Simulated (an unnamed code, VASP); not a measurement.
# Al36NO53 (amorphous Al2O3 at 2.75 g/cm^3): VASP beside the unnamed code, part 2 of 2

One calculation is typed for both programs; each brings its own data sets. How far apart do they land? Of the first pair: The structure shown is the start of the unnamed-code relaxation below; VASP solves that cell, so the two are compared at the walk's first step.

VASP 6.6.1 and the unnamed code.

So far: The starting structure; the unnamed code: relaxation, PBE.

### 3. VASP: single point, PBE, start cell, pair 1

Level of this step: PBE, spin-polarised from a ferromagnetic start; plane waves and PAW (Al, O, N) (VASP).

The same cell, functional, mesh and smearing now go to VASP, with its own data sets.

Lines of VASP's logs that name or quote its potential files are left out.

INCAR reads:

```
SYSTEM = Al36NO53
PREC = Accurate
ENCUT = 520
EDIFF = 1E-06
NELM = 200
ISMEAR = -1
SIGMA = 0.025
LREAL = Auto
ALGO = Normal
GGA = PE
NBANDS = 280
ISPIN = 2
MAGMOM = 0 -0 -0 -0 -0 0 -0 -0 0 0 0 -0 -0 -0 -0 -0 -0 0 0 0 0 0 0 -0 0 -0 -0 0 -0 -0 0 0 -0 -0 -0 -0 0 0 0 0 -0 0.03 0 0 0 0.03 0 0 0 0 0.03 0 0 0 0.01 0 0 0.01 0 0 0 -0 0 0 0 0 0 0 -0 0 -0 0 0 0 0 -0 -0 0 0 0 0 0 -0 0 0 0.01 0.02 0 0 0.56
LORBIT = 11
LWAVE = .FALSE.
LCHARG = .FALSE.
ISIF = 2
LASPH = .TRUE.
GGA_COMPAT = .FALSE.
NCORE = 2
```

POSCAR reads:

```
Al36NO53
1.0
   10.3547000000      0.0000000000      0.0000000000
    0.0000000000     10.3547000000      0.0000000000
    0.0000000000      0.0000000000     10.3547000000
Al O N
36 53 1
Direct
    0.9583763895      0.7886853313      0.2404801684
    0.3675142689      0.1784600230      0.2088713338
    0.6080427246      0.1021661661      0.3238336214
    0.6477927897      0.1494973297      0.6302258878
    0.5252107739      0.8330130279      0.3899678407
    0.2390605232      0.1515253943      0.7912542131
    0.2277419916      0.7510116179      0.7222034438
    0.3473881426      0.3745835225      0.9863443654
    0.1303659208      0.0803596434      0.3564371735
    0.0577708673      0.2692303978      0.9824620704
    0.6656204429      0.8621978425      0.1278163539
    0.8058562778      0.7213342733      0.4526446927
    0.2308227182      0.7987966817      0.4074671405
    0.6028566738      0.5310052440      0.3601456343
    0.8571663110      0.0171516316      0.4592890185
    0.3457463760      0.0761876249      0.5013472143
    0.3160304017      0.5363264991      0.5241387969
    0.8945309859      0.0222314505      0.0164466378
    0.7509729881      0.6590920065      0.7587182632
    0.4679710663      0.9404811342      0.6927482206
    0.0112026423      0.4878847287      0.3652737404
    0.4397230243      0.6288352149      0.8114189692
    0.9271538528      0.8737191807      0.7363419510
    0.8746076661      0.6698600635      0.0053985147
    0.9304277285      0.1528291500      0.7366413320
    0.1742976619      0.5848745014      0.9987348740
    0.1688605174      0.9875515466      0.0723246448
    0.5969173419      0.5762890282      0.0345253846
    0.3716862874      0.7632572648      0.1387292727
    0.4141500961      0.3597786512      0.6892715385
    0.7910996939      0.3900644152      0.8821501347
    0.6461606807      0.1658473930      0.0566795755
    0.8881860411      0.2306102543      0.2374863589
    0.8160835176      0.4008517871      0.5846716950
    0.3193911943      0.4892754015      0.2588776111
    0.1269471834      0.3041807102      0.5614165548
    0.1165461095      0.7962084850      0.2901098052
    0.9166079172      0.0211208437      0.8496045274
    0.4880392479      0.1347214308      0.1019923320
    0.1868813196      0.5011926951      0.3719663534
    0.4394815881      0.5307444928      0.6676291925
    0.4675075087      0.9323109313      0.5169439964
    0.6806088057      0.2780186775      0.9396699084
    0.9214366423      0.6347552319      0.3581175698
    0.3805325118      0.7802833496      0.3138381604
    0.6107757830      0.0180208021      0.7291181782
    0.2884390663      0.8757858750      0.0494654601
    0.0073686345      0.9282161724      0.1032284856
    0.6354022811      0.7021835495      0.4111079993
    0.2607704714      0.3945164998      0.6078495756
    0.7970873130      0.2412431070      0.6575178421
    0.3328923098      0.0588138720      0.6818546167
    0.0899881213      0.8366925164      0.7315228833
    0.2075096333      0.2001603137      0.4521038755
    0.9598346645      0.1143635257      0.3549209538
    0.1702705052      0.4052072972      0.9890484514
    0.2195235014      0.9647696215      0.4481829507
    0.6035906400      0.9345707746      0.2732961843
    0.8131862826      0.7483654765      0.6218335635
    0.3952794383      0.7971935450      0.7504804581
    0.2516345235      0.6301293133      0.8487933016
    0.4298820825      0.5098457705      0.3937535612
    0.9458313616      0.1784213932      0.0830637295
    0.3447613161      0.3441046095      0.1634137155
    0.0291365274      0.6410229171      0.0559359518
    0.2476653114      0.6955005939      0.5501752827
    0.7901339488      0.4894009484      0.7329811583
    0.0983418158      0.1989338175      0.6969878413
    0.4423015635      0.1412208949      0.3610824070
    0.9134885608      0.0106135378      0.6173331917
    0.9849247202      0.3995287164      0.5238877032
    0.8589143094      0.8694988749      0.3751146822
    0.5402957111      0.7499299835      0.0850048770
    0.6048654234      0.6643746318      0.8448627193
    0.1652872609      0.1246390528      0.9475407303
    0.9630505954      0.3761190570      0.2514124021
    0.8097289154      0.7650342357      0.1359382696
    0.9405583938      0.3020947010      0.8621495553
    0.7702202864      0.5321448231      0.9872328508
    0.3492713454      0.2834558220      0.8360358098
    0.7247336958      0.0044134548      0.0454769332
    0.7187364192      0.4579562904      0.4614619448
    0.8590012265      0.7542082339      0.8574270621
    0.4581494394      0.5013472143      0.9480525752
    0.2128984905      0.0957439617      0.2048538345
    0.5169729688      0.2545414160      0.6112103682
    0.7167469845      0.1949259756      0.2230001835
    0.5911518441      0.5157271577      0.1936415348
    0.2942045641      0.6051068597      0.1293229162
    0.7006769873      0.0917168049      0.4683187345
```

KPOINTS reads:

```
Automatic mesh
0
Gamma
1 1 1
0 0 0
```

PAW data sets: Al, O and N (PBE family, release 64).

Command:

```bash
$ mpirun -np 8 vasp_gam
```

Numbers of over 12 decimals in the logs are rounded to 6 here.

The program printed:

```text
[banner, memory and clock lines left out]
running    8 mpi-ranks, on    1 nodes
[...]
LDA part: xc-table for (Slater+PW92), standard interpolation
 POSCAR, INCAR and KPOINTS ok, starting setup
[...]
entering main loop
       N       E                     dE             d eps       ncg     rms          rms(c)
DAV:   1     0.361671683167E+04    0.36167E+04   -0.24734E+05  1136   0.149E+03
DAV:   2    -0.420895607866E+03   -0.40376E+04   -0.38865E+04  1384   0.352E+02
DAV:   3    -0.752006917139E+03   -0.33111E+03   -0.32847E+03  1320   0.107E+02
DAV:   4    -0.758227492161E+03   -0.62206E+01   -0.61982E+01  1328   0.161E+01
[...]
DAV:  17    -0.659347544463E+03   -0.83918E-05   -0.17586E-05  1216   0.151E-02    0.728E-03
DAV:  18    -0.659347545879E+03   -0.14152E-05   -0.10471E-05  1264   0.906E-03    0.400E-03
DAV:  19    -0.659347546075E+03   -0.19677E-06   -0.15353E-06   864   0.339E-03
   1 F= -.65934755E+03 E0= -.65934754E+03  d E =-.805505E-05  mag=     1.0000
```

OUTCAR, selected parts (step 3):

```text
  Total      -20.6977455    -20.9686303    -16.7988657     -1.1580041      9.6531824      9.9530962
  in kB      -29.8690261    -30.2599414    -24.2425320     -1.6711218     13.9305586     14.3633658
  external PRESSURE =     -28.1238331 kB  Pullay stress =       0.0000000 kB

  FREE ENERGIE OF THE ION-ELECTRON SYSTEM (eV)
  ---------------------------------------------------
  free  energy   TOTEN  =      -659.3475460755 eV

  energy  without entropy=     -659.3475380204  energy(sigma->0) =     -659.34754205

 magnetization (x)
# of ion       s       p       d       tot
------------------------------------------
    1        0.000   0.000   0.000   0.000
    2       -0.000   0.000   0.000  -0.000
    3       -0.003  -0.003   0.000  -0.005
    4       -0.003  -0.004   0.000  -0.007
    5       -0.000  -0.000   0.000  -0.000
    6       -0.000   0.000   0.000   0.000
    7       -0.000  -0.000   0.000  -0.000
    8       -0.000   0.000   0.000  -0.000
    9        0.000   0.001   0.000   0.001
   10        0.000   0.000   0.000   0.000
   11        0.000   0.000   0.000   0.000
   12       -0.000  -0.000   0.000  -0.000
   13       -0.000  -0.000   0.000  -0.000
[...]
--------------------------------------------------
tot          0.011   0.662   0.000   0.673

[... 3 further parts left out ...]
[key lines of the parts left out:]
E-fermi :   3.1715
```

The run ends at a pressure of -2.81 GPa, with forces up to 1.3 eV/Å.

### 4. Differences

Known differences besides the potentials themselves: VASP starts from the moments at which the unnamed code ended; the cutoff is 420 eV in the unnamed code and 520 eV in VASP (PREC = Accurate, projectors in real space). Total energies have different zeros and are not compared.

Forces on 9 of the 90 atoms, those with the largest forces and the largest differences (eV/Å; atoms numbered as in POSCAR):

```
atom         unnamed x, y, z            VASP x, y, z
 Al3   -0.726, 0.170, -1.071   -0.724, 0.169, -1.059
 Al4    -0.215, 0.283, 0.402    -0.187, 0.294, 0.369
Al13   -0.022, 0.002, -0.021    0.003, -0.004, 0.002
Al15   1.133, -0.539, -0.058   1.119, -0.528, -0.073
Al20   -0.176, -0.056, 0.002   -0.209, -0.069, 0.002
 O69  -0.295, -0.009, -0.122  -0.298, -0.021, -0.117
 O70    0.250, -0.108, 0.271    0.246, -0.108, 0.281
 O86    -0.143, 0.122, 0.182    -0.135, 0.116, 0.184
 N90    -0.418, 0.230, 0.762    -0.413, 0.234, 0.774
```

The forces differ by 9.3 meV/Å r.m.s., which is 6.7 % of the r.m.s. force of 0.138 eV/Å (both taken over all components). Moments aren't recorded for both runs of this pair, so they may hold unlike magnetic states.

### 5. The unnamed code: relaxation, PBE

This run makes the geometry at which the two programs are then compared.

The structure compared here is the end of the unnamed-code relaxation.

This is the run of step 2 again, met here at its other cell.

### 6. VASP: single point, PBE, relaxed atoms in a fixed cell, pair 2

The same cell, functional, mesh and smearing now go to VASP, with its own data sets.

INCAR is that of step 3.

POSCAR reads:

```
Al36NO53
1.0
   10.3547000000      0.0000000000      0.0000000000
    0.0000000000     10.3547000000      0.0000000000
    0.0000000000      0.0000000000     10.3547000000
Al O N
36 53 1
Direct
    0.9613200000      0.7837600000      0.2355900000
    0.3641800000      0.1807600000      0.2140900000
    0.5993300000      0.1051000000      0.3093800000
    0.6449400000      0.1511600000      0.6314100000
    0.5264300000      0.8323700000      0.3906400000
    0.2384600000      0.1524000000      0.7919300000
    0.2275300000      0.7504100000      0.7223900000
    0.3424600000      0.3807700000      0.9856300000
    0.1300000000      0.0783600000      0.3576300000
    0.0561200000      0.2700700000      0.9820000000
    0.6651700000      0.8619500000      0.1271200000
    0.8080100000      0.7190200000      0.4495700000
    0.2312200000      0.7977100000      0.4073500000
    0.6031600000      0.5305100000      0.3598500000
    0.8569900000      0.0134400000      0.4567200000
    0.3438500000      0.0752600000      0.5027300000
    0.3153500000      0.5360000000      0.5238000000
    0.8951300000      0.0207700000      0.0150300000
    0.7515900000      0.6582900000      0.7559400000
    0.4676600000      0.9405600000      0.6935200000
    0.0137600000      0.4861700000      0.3638800000
    0.4402000000      0.6312400000      0.8121100000
    0.9281200000      0.8727900000      0.7343400000
    0.8730500000      0.6697000000      0.0041100000
    0.9301900000      0.1501600000      0.7338400000
    0.1713500000      0.5886100000      0.0008800000
    0.1687700000      0.9878800000      0.0724500000
    0.5968200000      0.5763500000      0.0343600000
    0.3724200000      0.7638900000      0.1395200000
    0.4122400000      0.3634000000      0.6931100000
    0.7894300000      0.3896000000      0.8806300000
    0.6529100000      0.1690800000      0.0595400000
    0.8928500000      0.2292500000      0.2375500000
    0.8163000000      0.3999300000      0.5830700000
    0.3217000000      0.4898500000      0.2586100000
    0.1262600000      0.3039900000      0.5624200000
    0.1186000000      0.7963900000      0.2883500000
    0.9149800000      0.0199500000      0.8479100000
    0.5024600000      0.1337600000      0.1291500000
    0.1892500000      0.5013300000      0.3721000000
    0.4366400000      0.5337900000      0.6684400000
    0.4678300000      0.9308000000      0.5182100000
    0.6768600000      0.2789900000      0.9383000000
    0.9231300000      0.6318400000      0.3543800000
    0.3814400000      0.7784400000      0.3148700000
    0.6095600000      0.0190400000      0.7315800000
    0.2907800000      0.8782600000      0.0507700000
    0.0082200000      0.9264000000      0.1004900000
    0.6365100000      0.7010700000      0.4105100000
    0.2596500000      0.3949800000      0.6090800000
    0.7982600000      0.2401000000      0.6548700000
    0.3331000000      0.0597800000      0.6828500000
    0.0910000000      0.8369500000      0.7339100000
    0.2046000000      0.1989300000      0.4537000000
    0.9607700000      0.1122500000      0.3540800000
    0.1660000000      0.4088900000      0.9894900000
    0.2192000000      0.9631000000      0.4494300000
    0.6016300000      0.9318400000      0.2718400000
    0.8148200000      0.7467900000      0.6192200000
    0.3944600000      0.7979900000      0.7518400000
    0.2499800000      0.6315400000      0.8511100000
    0.4308600000      0.5084600000      0.3945700000
    0.9464400000      0.1766100000      0.0815700000
    0.3441200000      0.3440300000      0.1608600000
    0.0270600000      0.6457100000      0.0616900000
    0.2467000000      0.6951600000      0.5505400000
    0.7893400000      0.4883100000      0.7314700000
    0.0978300000      0.1991800000      0.6982300000
    0.4357300000      0.1427200000      0.3660100000
    0.9171300000      0.0082400000      0.6149000000
    0.9852400000      0.3993700000      0.5227000000
    0.8622900000      0.8656800000      0.3721700000
    0.5400200000      0.7492200000      0.0831300000
    0.6060600000      0.6650200000      0.8426500000
    0.1655600000      0.1254800000      0.9482900000
    0.9710900000      0.3735400000      0.2489300000
    0.8083500000      0.7646200000      0.1338300000
    0.9384900000      0.3016900000      0.8619200000
    0.7696800000      0.5312100000      0.9868100000
    0.3465700000      0.2854200000      0.8389200000
    0.7252600000      0.0052000000      0.0457400000
    0.7207200000      0.4580700000      0.4591900000
    0.8605700000      0.7518500000      0.8551100000
    0.4576600000      0.5032600000      0.9470300000
    0.2119800000      0.0959600000      0.2053000000
    0.5183000000      0.2608600000      0.6193400000
    0.7229000000      0.1997400000      0.2225300000
    0.5886000000      0.5153400000      0.1931100000
    0.2939000000      0.6055400000      0.1292100000
    0.6934400000      0.0909100000      0.4646700000
```

KPOINTS is that of step 3.

Command:

```bash
$ mpirun -np 8 vasp_gam
```

The program printed:

```text
[... set-up lines as in an earlier step ...]
 entering main loop
       N       E                     dE             d eps       ncg     rms          rms(c)
DAV:   1     0.361722110915E+04    0.36172E+04   -0.24734E+05  1136   0.149E+03
DAV:   2    -0.419747170075E+03   -0.40370E+04   -0.38899E+04  1384   0.352E+02
DAV:   3    -0.751997528218E+03   -0.33225E+03   -0.32977E+03  1312   0.107E+02
DAV:   4    -0.758272894413E+03   -0.62754E+01   -0.62518E+01  1320   0.162E+01
[...]
DAV:  17    -0.659527036413E+03   -0.41701E-05   -0.17690E-05  1312   0.144E-02    0.786E-03
DAV:  18    -0.659527036742E+03   -0.32912E-06   -0.11916E-05  1256   0.936E-03    0.357E-03
DAV:  19    -0.659527036960E+03   -0.21746E-06   -0.12313E-06   856   0.298E-03
   1 F= -.65952704E+03 E0= -.65952704E+03  d E =-.180396E-09  mag=     1.0000
```

Parts of OUTCAR (step 6):

```text
  FREE ENERGIE OF THE ION-ELECTRON SYSTEM (eV)
  ---------------------------------------------------
  free  energy   TOTEN  =      -659.5270369597 eV

  energy  without entropy=     -659.5270369595  energy(sigma->0) =     -659.52703696

 magnetization (x)
# of ion       s       p       d       tot
------------------------------------------
    1        0.000   0.000   0.000   0.000
    2       -0.000   0.000   0.000  -0.000
    3       -0.003  -0.003   0.000  -0.006
    4       -0.003  -0.004   0.000  -0.006
    5       -0.000  -0.000   0.000  -0.001
    6       -0.000   0.000   0.000   0.000
    7       -0.000  -0.000   0.000  -0.000
    8       -0.000   0.000   0.000  -0.000
    9        0.000   0.000   0.000   0.000
   10        0.000   0.000   0.000   0.000
   11        0.000   0.000   0.000   0.000
   12       -0.000  -0.000   0.000  -0.000
   13       -0.000  -0.000   0.000  -0.000
[...]
--------------------------------------------------
tot          0.013   0.648   0.000   0.661

[... 1 part as in an earlier step ...]
```

The run ends at a pressure of -2.89 GPa, with forces up to 0.046 eV/Å.

### 7. Differences

What differs besides the data sets and the points named for the pairs above, as far as they apply: site moments are counted in spheres of each program's own size. Total energies have different zeros and are not compared.

Compared:

```
              quantity  unnamed  VASP  difference
gap on the k mesh (eV)   1.150  1.156      -0.007
     total moment (μB)    1.00   1.00        0.00
    moment on N90 (μB)    0.56   0.53       +0.03
```

The largest component of a force difference here is 30 meV/Å. A gap on the mesh is an upper bound, since the band edges may lie between its points.

### 8. Summary of results

- r.m.s. force difference (single point, PBE, start cell, pair 1): 9.3 meV/Å
- difference in gap on the k mesh (single point, PBE, relaxed atoms in a fixed cell, pair 2): -0.0066 eV
- r.m.s. force difference (single point, PBE, relaxed atoms in a fixed cell, pair 2): 9.2 meV/Å

The r.m.s. force difference is 9.3 meV/Å (single point, PBE, start cell, pair 1), within the 12 meV/Å picked in this series as the mark of a large difference. Such differences can come from data sets, numerical settings and the points named under the comparisons, not from the functional's error against experiment.

[Lines on the potential files, build, host, timing and source positions are cut from VASP's logs without a mark.]

[Logs are printed without paths, hosts, clocks, repeated set-up lines and the standing remarks that a program may print on its own settings, such as how far it seeks lower states.]

[Hosts, paths, dates, database ids (printed as entryN), source tags and the programs' standing remarks are cut or masked in the printed files.]

[VASP runs that did not converge can be left out without a line of their own.]
